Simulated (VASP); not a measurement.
These are PBE GGA with D3 dispersion (Becke-Johnson damping), VASP's PBE PAW potentials (set 64) (plane waves; VASP) values and carry that method's errors.

The input files of a VASP run:

INCAR:
```
! general
SYSTEM =WS2 on Ni
PREC   =Normal
ENCUT  =350
LREAL  =Auto
LASPH  =T
SYMPREC=1E-4

! electronic loop
EDIFF  =1E-6
NELM   =100
NELMIN =4
ALGO   =Normal
LMAXMIX=6

! smearing
ISMEAR =1
SIGMA  =0.1

! functional
GGA    =PE
IVDW   =12

! spin
ISPIN  =2
MAGMOM =0.7 0.7 0.7 0.7 0.7 0.7 0.7 0.7 0.7 0.7 0.7 0.7 0.7 0.7 0.7 0.7 0.7 0.7 0.7 0.7 0.7 0.7 0.7 0.7 0.7 0.7 0.7 0.7 0.0 0.0 0.0 0.0 0.0 0.0 0.0 0.0 0.0 0.0 0.0 0.0

! output
LWAVE  =F
LCHARG =F
LORBIT =11
LVHAR  =T

! other
LDIPOL =T
IDIPOL =3
DIPOL  =0.5 0.5 0.5
```

### KPOINTS
```
Automatic mesh
0
G
  5 5 1
```

POSCAR:
```
WS2 on Ni
1
    6.3000000000     0.0000000000     0.0000000000
   -3.1500000000     5.4559600000     0.0000000000
    0.0000000000     0.0000000000    27.1507390000
Ni W S
28 4 8
Direct
  1.0000000000   1.0000000000   0.2762570958
  0.2381908506   0.0482687062   0.3523457456
  0.1898212433   0.2398806837   0.4281488646
  1.0000000000   1.0000000000   0.5016393656
  0.1430813635   0.4285412471   0.2765895793
  0.3813799918   0.4777539536   0.3532201243
  0.3333330000   0.6666670000   0.4328863622
  0.1414995644   0.4259848851   0.5087167431
  0.2854598836   0.8569186365   0.2765895793
  0.5222460464   0.9036260382   0.3532201243
  0.4743343961   0.0943344744   0.4288070718
  0.2844853207   0.8585004356   0.5087167431
  0.4287040476   0.2858936389   0.2767811236
  0.6666670000   0.3333330000   0.3528556253
  0.6200000783   0.5256656039   0.4288070718
  0.4286303386   0.2863102748   0.5025998792
  0.5714587529   0.7145401164   0.2765895793
  0.8100778554   0.7618091494   0.3523457456
  0.7601193163   0.9499405596   0.4281488646
  0.5740151149   0.7155146793   0.5087167431
  0.7141063611   0.1428104086   0.2767811236
  0.9517312938   0.1899221446   0.3523457456
  0.9056655256   0.3799999217   0.4288070718
  0.7136897252   0.1423200638   0.5025998792
  0.8571895914   0.5712959524   0.2767811236
  0.0963739618   0.6186200082   0.3532201243
  0.0500594404   0.8101787567   0.4281488646
  0.8576799362   0.5713696614   0.5025998792
  0.3322855930   0.1682289732   0.6596514767
  0.3333330000   0.6666670000   0.6600021633
  0.8317710268   0.1640576198   0.6596514767
  0.8359423802   0.6677144070   0.6596514767
  0.1650870116   0.3334038097   0.7189453762
  0.1653862508   0.3344947762   0.6015612582
  0.1683177981   0.8349129884   0.7189453762
  0.1691095255   0.8346137492   0.6015612582
  0.6666670000   0.3333330000   0.7189919711
  0.6666670000   0.3333330000   0.6018216898
  0.6665961903   0.8316822019   0.7189453762
  0.6655052238   0.8308904745   0.6015612582
```

POTCAR, in this order: Ni W S (PBE.64 set). Program: vasp_std. Read from the step before: WAVECAR.

What VASP printed:

OSZICAR:
```
       N       E                     dE             d eps       ncg     rms          rms(c)
DAV:   1    -0.238982711746E+03   -0.23898E+03   -0.30299E-03  6970   0.521E-01    0.102E+00
DAV:   2    -0.241010396329E+03   -0.20277E+01   -0.18718E+00  6312   0.172E+01    0.259E+01
DAV:   3    -0.238953485787E+03    0.20569E+01   -0.14942E+00  5825   0.157E+01    0.244E+00
DAV:   4    -0.238976458198E+03   -0.22972E-01   -0.40768E-02  6210   0.218E+00    0.502E-01
DAV:   5    -0.238979992033E+03   -0.35338E-02   -0.99505E-03  4839   0.733E-01    0.321E-01
DAV:   6    -0.238980323225E+03   -0.33119E-03   -0.24238E-03  4894   0.476E-01    0.324E-01
DAV:   7    -0.238980263970E+03    0.59256E-04   -0.67674E-04  4868   0.249E-01    0.254E-01
DAV:   8    -0.238980226083E+03    0.37886E-04   -0.21756E-04  4939   0.162E-01    0.203E-01
DAV:   9    -0.238980183805E+03    0.42279E-04   -0.14756E-04  5815   0.130E-01    0.681E-02
DAV:  10    -0.238980217667E+03   -0.33863E-04   -0.74528E-05  5256   0.110E-01    0.714E-02
DAV:  11    -0.238980224943E+03   -0.72753E-05   -0.51939E-05  5025   0.884E-02    0.487E-02
DAV:  12    -0.238980223598E+03    0.13448E-05   -0.14147E-05  5096   0.410E-02    0.298E-02
DAV:  13    -0.238980226475E+03   -0.28776E-05   -0.44672E-06  3057   0.228E-02    0.111E-02
DAV:  14    -0.238980229891E+03   -0.34157E-05   -0.36030E-06  3494   0.189E-02    0.160E-02
DAV:  15    -0.238980234428E+03   -0.45365E-05   -0.29180E-06  2812   0.178E-02    0.268E-02
DAV:  16    -0.238980236342E+03   -0.19139E-05   -0.11427E-06  2940   0.109E-02    0.225E-02
DAV:  17    -0.238980236812E+03   -0.47032E-06   -0.99514E-07  2777   0.117E-02
   1 F= -.25513939E+03 E0= -.25513688E+03  d E =-.753477E-02  mag=    16.8833
```

**OUTCAR**
```
------------------------ aborting loop because EDIFF is reached ----------------------------------------
 Edisp (eV)  -16.15916
  FORCE on cell =-STRESS in cart. coord.  units (eV):
  Direction    XX          YY          ZZ          XY          YZ          ZX
  --------------------------------------------------------------------------------------
  Total      17.20059    17.20059   -15.25274    -0.00003    -0.00000     0.00000
  in kB      29.52980    29.52980   -26.18575    -0.00006    -0.00000     0.00000
  external pressure =       10.96 kB  Pullay stress =        0.00 kB
  volume of cell :      933.24
      direct lattice vectors                 reciprocal lattice vectors
     6.300000000  0.000000000  0.000000000     0.158730159  0.091642901  0.000000000
    -3.150000000  5.455960000  0.000000000     0.000000000  0.183285801  0.000000000
     0.000000000  0.000000000 27.150739000     0.000000000  0.000000000  0.036831410
 POSITION                                       TOTAL-FORCE (eV/Angst)
 -----------------------------------------------------------------------------------
      0.00000      0.00000      7.50058        -0.000000      0.000000      0.106991
      1.34856      0.26335      9.56645         0.006174     -0.021102      0.005707
      0.44025      1.30878     11.62456         0.053256     -0.025280     -0.017522
      0.00000      0.00000     13.61988        -0.000000      0.000000      0.131156
     -0.44849      2.33810      7.50961        -0.002149      0.009116      0.152087
      0.89777      2.60661      9.59019         0.009047     -0.011963      0.023972
     -0.00000      3.63731     11.75318        -0.000000      0.000000     -0.079880
     -0.45041      2.32416     13.81204         0.151118     -0.105498      0.244632
     -0.90090      4.67531      7.50961         0.008969     -0.002696      0.152087
      0.44373      4.93015      9.59019         0.005837      0.013816      0.023972
      2.69115      0.51469     11.64243         0.013634     -0.011283     -0.056207
     -0.91202      4.68394     13.81204        -0.166923     -0.078123      0.244632
      1.80027      1.55982      7.51481        -0.000410      0.001960      0.124303
      3.15000      1.81865      9.58029        -0.000000      0.000000      0.025588
      2.25015      2.86801     11.64243        -0.016589     -0.006165     -0.056207
      1.79849      1.56210     13.64596         0.048449      0.086495      0.123599
      1.34939      3.89850      7.50961        -0.006820     -0.006419      0.152087
      2.70379      4.15640      9.56645        -0.021362      0.005204      0.005707
      1.79644      5.18284     11.62456        -0.004735      0.058761     -0.017522
      1.36242      3.90382     13.81204         0.015805      0.183621      0.244632
      4.04902      0.77917      7.51481        -0.001493     -0.001335      0.124303
      5.39765      1.03621      9.56645         0.015188      0.015898      0.005707
      4.50869      2.07326     11.64243         0.002955      0.017449     -0.056207
      4.04794      0.77649     13.64596        -0.099132     -0.001289      0.123599
      3.60071      3.11697      7.51481         0.001903     -0.000625      0.124303
     -1.34150      3.37517      9.59019        -0.014883     -0.001853      0.023972
     -2.23669      4.42030     11.62456        -0.048521     -0.033481     -0.017522
      3.60357      3.11737     13.64596         0.050683     -0.085206      0.123599
      1.56348      0.91785     17.91003         0.215658     -0.068517      0.501838
     -0.00000      3.63731     17.91955        -0.000000      0.000000      0.377211
      4.72338      0.89509     17.91003        -0.048491      0.221024      0.501838
      3.16314      3.64302     17.91003        -0.167167     -0.152507      0.501838
     -0.01017      1.81904     19.51990        -0.002350     -0.043097     -0.486193
     -0.01173      1.82499     16.33283        -0.162031      0.113769     -0.502476
     -1.56957      4.55525     19.51990        -0.036149      0.023583     -0.486193
     -1.56364      4.55362     16.33283         0.179543      0.083438     -0.502476
      3.15000      1.81865     19.52116        -0.000000      0.000000     -0.613521
      3.15000      1.81865     16.33990        -0.000000      0.000000     -0.288766
      1.57976      4.53762     19.51990         0.038498      0.019514     -0.486193
      1.57538      4.53331     16.33283        -0.017512     -0.197208     -0.502476
 -----------------------------------------------------------------------------------
    total drift:                               -0.013355      0.007791     -0.088344
  FREE ENERGIE OF THE ION-ELECTRON SYSTEM (eV)
  ---------------------------------------------------
  free  energy   TOTEN  =      -255.1393933923 eV

  energy  without entropy=     -255.1318586256  energy(sigma->0) =     -255.13688180

 total charge

# of ion       s       p       d       tot
------------------------------------------
    1        0.526   0.449   8.327   9.302
    2        0.528   0.563   8.345   9.436
    3        0.529   0.566   8.347   9.441
    4        0.531   0.471   8.360   9.362
    5        0.526   0.448   8.326   9.300
    6        0.525   0.556   8.346   9.426
    7        0.518   0.549   8.337   9.403
    8        0.502   0.462   8.345   9.309
    9        0.526   0.448   8.326   9.300
   10        0.525   0.556   8.346   9.426
   11        0.527   0.563   8.347   9.437
   12        0.502   0.462   8.345   9.309
   13        0.526   0.450   8.326   9.302
   14        0.526   0.560   8.344   9.430
   15        0.527   0.563   8.347   9.437
   16        0.526   0.466   8.356   9.349
   17        0.526   0.448   8.326   9.300
   18        0.528   0.563   8.345   9.436
   19        0.529   0.566   8.347   9.441
   20        0.502   0.462   8.345   9.309
   21        0.526   0.450   8.326   9.302
   22        0.528   0.563   8.345   9.436
   23        0.527   0.563   8.347   9.437
   24        0.526   0.466   8.356   9.349
   25        0.526   0.450   8.326   9.302
   26        0.525   0.556   8.346   9.426
   27        0.529   0.566   8.347   9.441
   28        0.526   0.466   8.356   9.349
   29        0.559   0.702   4.265   5.525
   30        0.561   0.706   4.275   5.542
   31        0.559   0.702   4.265   5.525
   32        0.559   0.702   4.265   5.525
   33        1.361   2.347   0.000   3.707
   34        1.357   2.344   0.000   3.700
   35        1.361   2.347   0.000   3.707
   36        1.357   2.344   0.000   3.700
   37        1.361   2.342   0.000   3.703
   38        1.364   2.339   0.000   3.703
   39        1.361   2.347   0.000   3.707
   40        1.357   2.344   0.000   3.700
--------------------------------------------------
tot         27.780  35.814 250.648 314.242

...
```
(Selected blocks of OUTCAR.)

File OUTCAR:
```
 val. band max:        2.4821814815   @ k =   0.4000   0.2000   0.0000

 cond. band min:       2.4838136112   @ k =   0.0000   0.0000   0.0000


 Fermi energy:         2.4832783282

 spin component 1

 k-point     1 :       0.0000    0.0000    0.0000
  band No.  band energies     occupation
      1     -13.5456      1.00000
      2     -12.0458      1.00000
      3     -11.4728      1.00000
      4     -11.4727      1.00000
      5     -11.4172      1.00000
      6     -11.0432      1.00000
      7     -11.0432      1.00000
      8     -11.0065      1.00000
      9      -6.5690      1.00000
     10      -5.6463      1.00000
     11      -5.2899      1.00000
     12      -5.2899      1.00000
     13      -5.2865      1.00000
     14      -4.9974      1.00000
     15      -4.0753      1.00000
     16      -4.0596      1.00000
     17      -4.0596      1.00000
     18      -3.5967      1.00000
     19      -3.3898      1.00000
     20      -3.3898      1.00000
     21      -3.3381      1.00000
     22      -2.8912      1.00000
     23      -2.5747      1.00000
     24      -2.5618      1.00000
     25      -2.5618      1.00000
     26      -2.5515      1.00000
     27      -2.5515      1.00000
     28      -2.5135      1.00000
     29      -2.1832      1.00000
     30      -2.1652      1.00000
     31      -2.1652      1.00000
     32      -2.1520      1.00000
     33      -2.1341      1.00000
     34      -2.1340      1.00000
     35      -2.0264      1.00000
     36      -2.0133      1.00000
     37      -2.0133      1.00000
     38      -1.8068      1.00000
     39      -1.8068      1.00000
     40      -1.7737      1.00000
     41      -1.7631      1.00000
     42      -1.7466      1.00000
     43      -1.7466      1.00000
     44      -1.5419      1.00000
     45      -1.5419      1.00000
     46      -1.5368      1.00000
     47      -1.5325      1.00000
     48      -1.5325      1.00000
     49      -1.5041      1.00000
...
```

This is a single-point run: the electronic loop converged, but the atoms were held fixed in a geometry that is not relaxed, with forces up to 0.61 eV/Å. The moments were started parallel, and other spin orders were not tried in this run. Unless said otherwise, spin-orbit coupling is left out, though it shifts the bands of the heavy elements here.

The cell is a stack of a WS2 monolayer and a four-layer Ni slab on one in-plane lattice. The nickel is compressed in plane to fit, so its stress and moments are not those of unstrained nickel.
